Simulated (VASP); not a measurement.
```xyz
4
Lattice="3.8262 0.0000 0.0000 0.0000 3.8262 0.0000 0.0000 0.0000 3.8262" Properties=species:S:1:pos:R:3 pbc="T T T"
Cu     0.0000     1.9131     1.9131
Cu     1.9131     0.0000     1.9131
Cu     1.9131     1.9131     0.0000
Au     0.0000     0.0000     0.0000
```

The numbers are results of rev-vdW-DF2, VASP's PBE PAW potentials (set 64) (plane waves; VASP), not measurements. Numerical set-up: 520 eV cut-off, 8×8×8 Γ-centred mesh, first-order Methfessel-Paxton smearing of 0.10 eV, potentials Cu Au.

Task: Give the stress tensor in GPa (positive for a compressed cell).

Result: 
```
-7.01   0.00   0.00
 0.00  -7.01   0.00
 0.00   0.00  -7.01
```
The pressure is its mean diagonal, -7.01 GPa.

The compound is Cu3Au in the L1_2 structure. This cell is one point of a volume scan, at 1.06 of the reference volume.
